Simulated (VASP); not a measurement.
## VASP 6.6.1 run: ZnCdO2

INCAR

```
NBANDS = 26
ISMEAR = -1
IBRION = -1
NSW = 0
LWAVE = .FALSE.
LCHARG = .FALSE.
SIGMA = 0.02
ISIF = 2
NELM = 120
LASPH = .TRUE.
EDIFF = 1E-7
METAGGA = TPSS
ENCUT = 520
LREAL = .FALSE.
PREC = Accurate
```

KPOINTS

```
KPOINTS created by Atomic Simulation Environment
0
Gamma
8 8 6
0 0 0
```

POSCAR

```
Zn O  Cd
 1.0000000000000000
     3.4541608860999999    0.0000000000000000    0.0000000000000000
     0.0000000000000000    3.4541608860999999    0.0000000000000000
     0.0000000000000000    0.0000000000000000    4.6809899205000001
 Zn  O   Cd
   1   2   1
Cartesian
 -0.0000000000000000  0.0000000000000000 -0.0000000000000000
  0.0000000000000000  1.7270804430499997  0.9947052966170264
  1.7270804430499997  0.0000000000000000  3.6862846238829730
  1.7270804430499997  1.7270804430499997  2.3404949602499996
```

The recommended PBE PAW datasets give the neutral cell 36 valence electrons.

Command

```
mpirun -np 1 vasp_std
```

OSZICAR

```
N       E                     dE             d eps       ncg     rms          rms(c)
DAV:   1     0.305191589033E+03    0.30519E+03   -0.19236E+04  3136   0.176E+03
DAV:   2     0.873395904813E+01   -0.29646E+03   -0.28130E+03  3244   0.406E+02
DAV:   3    -0.159107359177E+02   -0.24645E+02   -0.24289E+02  3552   0.122E+02
DAV:   4    -0.162857406503E+02   -0.37500E+00   -0.37422E+00  3544   0.148E+01
DAV:   5    -0.162872802529E+02   -0.15396E-02   -0.15395E-02  3448   0.100E+00    0.170E+01
DAV:   6    -0.426259631877E+02   -0.26339E+02   -0.13804E+02  3180   0.118E+02    0.170E+01
DAV:   7    -0.390474561664E+02    0.35785E+01   -0.26718E+00  4324   0.276E+01    0.123E+01
DAV:   8    -0.379486449042E+02    0.10988E+01   -0.17697E+01  4520   0.587E+01    0.865E+00
DAV:   9    -0.383330873461E+02   -0.38444E+00   -0.44340E+00  3174   0.175E+01    0.860E+00
DAV:  10    -0.376146320129E+02    0.71846E+00   -0.41086E-01  3942   0.554E+00    0.625E+00
...
DAV:  18    -0.372071295346E+02    0.31047E-02   -0.65557E-03  3498   0.689E-01    0.542E-01
DAV:  19    -0.372068537654E+02    0.27577E-03   -0.75137E-04  3628   0.222E-01    0.415E-01
DAV:  20    -0.372063059666E+02    0.54780E-03   -0.12581E-03  3938   0.373E-01    0.165E-01
DAV:  21    -0.372063263356E+02   -0.20369E-04   -0.16454E-04  3396   0.110E-01    0.967E-02
DAV:  22    -0.372063132607E+02    0.13075E-04   -0.85920E-05  3618   0.881E-02    0.272E-02
DAV:  23    -0.372063164209E+02   -0.31602E-05   -0.21397E-05  3760   0.395E-02    0.250E-03
DAV:  24    -0.372063166328E+02   -0.21186E-06   -0.70358E-07  3424   0.774E-03    0.298E-03
DAV:  25    -0.372063161045E+02    0.52829E-06   -0.95586E-08  2214   0.285E-03    0.456E-03
DAV:  26    -0.372063161285E+02   -0.24033E-07   -0.23183E-08  1600   0.189E-03
   1 F= -.37206316E+02 E0= -.37206239E+02  d E =-.154059E-03
```

From OUTCAR

```
k-points           NKPTS =     60   k-points in BZ     NKDIM =     60   number of bands    NBANDS=     26

   NELECT =      36.0000    total number of electrons

   dimension x,y,z NGX =    28 NGY =   28 NGZ =   36
   dimension x,y,z NGXF=    56 NGYF=   56 NGZF=   72

  energy-cutoff  :      520.00
  volume of cell :       55.85
      direct lattice vectors                 reciprocal lattice vectors
     3.454160886  0.000000000  0.000000000     0.289505913  0.000000000  0.000000000
     0.000000000  3.454160886  0.000000000     0.000000000  0.289505913  0.000000000
     0.000000000  0.000000000  4.680989921     0.000000000  0.000000000  0.213630026

 k-points in reciprocal lattice and weights: KPOINTS created by Atomic Simulation Env
   0.00000000  0.00000000  0.00000000       0.003
   0.12500000  0.00000000  0.00000000       0.010
   0.25000000  0.00000000  0.00000000       0.010
   0.37500000  0.00000000  0.00000000       0.010
   0.50000000  0.00000000  0.00000000       0.005
   0.12500000  0.12500000  0.00000000       0.010
   0.25000000  0.12500000  0.00000000       0.021
   0.37500000  0.12500000  0.00000000       0.021
   ...

 E-fermi :   0.6966

 k-point     1 :       0.0000    0.0000    0.0000
  band No.  band energies     occupation
      1     -17.2589      2.00000
      2     -16.5897      2.00000
      3      -6.2251      2.00000
      4      -6.1615      2.00000
      5      -6.1593      2.00000
      6      -6.1593      2.00000
      7      -5.4849      2.00000
      8      -4.4692      2.00000
      9      -4.4692      2.00000
     10      -4.3677      2.00000
     11      -4.0487      2.00000
     12      -3.6391      2.00000
     13      -2.2263      2.00000
     14      -1.4971      2.00000
     15      -1.4971      2.00000
     16       0.6025      1.98204
     17       0.6480      1.83757
     18       0.6480      1.83757
     19       0.7213      0.44940
     20       5.9634      0.00000
     21       8.9128      0.00000
     22      11.6039      0.00000
     23      13.2546      0.00000
     24      13.2546      0.00000
     25      13.8480      0.00000
     26      14.6037      0.00000

 k-point     2 :       0.1250    0.0000    0.0000
  band No.  band energies     occupation
      1     -17.2144      2.00000
      2     -16.5955      2.00000
      3      -6.2859      2.00000
      4      -6.1426      2.00000
      5      -6.1404      2.00000
      6      -6.0175      2.00000
      7      -5.5318      2.00000
      8      -4.5267      2.00000
      9      -4.4691      2.00000
     10      -4.3213      2.00000
     11      -3.9275      2.00000
     12      -3.6788      2.00000
     13      -2.4030      2.00000
     14      -1.6811      2.00000
     15      -1.3647      2.00000
     16      -0.1880      2.00000
     17       0.5291      1.99954
     18       0.6058      1.97881
     19       1.6553      0.00000
     20       6.2687      0.00000
     21       8.8824      0.00000
     22      11.2289      0.00000
     23      13.0898      0.00000
     24      13.3732      0.00000
     25      13.5176      0.00000
     26      14.4000      0.00000

 ...

  Total        0.8161948      0.8161948      1.2392375      0.0000000      0.0000000      0.0000000
  in kB       23.4143200     23.4143200     35.5502211      0.0000000      0.0000000      0.0000000
  external PRESSURE =      27.4596204 kB  Pullay stress =       0.0000000 kB

 POSITION                                       TOTAL-FORCE (eV/Angst)
 -----------------------------------------------------------------------------------
      0.00000      0.00000      0.00000        -0.000000     -0.000000      0.000000
      0.00000      1.72708      0.99471         0.000000     -0.000000     -0.056185
      1.72708      0.00000      3.68628         0.000000     -0.000000      0.056185
      1.72708      1.72708      2.34049         0.000000      0.000000      0.000000
 -----------------------------------------------------------------------------------
    total drift:                               -0.000000      0.000000     -0.000000

  FREE ENERGIE OF THE ION-ELECTRON SYSTEM (eV)
  ---------------------------------------------------
  free  energy   TOTEN  =       -37.2063161285 eV

  energy  without entropy=      -37.2061620690  energy(sigma->0) =      -37.20623910
```

It converged. Results: gap between bands v and c on the k mesh 0.07 eV; least direct gap on the k mesh 0.07 eV; pressure 2.7 GPa; largest force 0.06 eV/Å. Band v is the last that the valence electrons fill when counted band by band, and c is the next.

On sound settings PBE gives a gap of 0.06 eV on its mesh and a pressure of 5.0 GPa for the intended cell.

The run took about 6.9 min on one core of a shared host (Intel Xeon Platinum 8488C) and held 0.24 GiB at most.
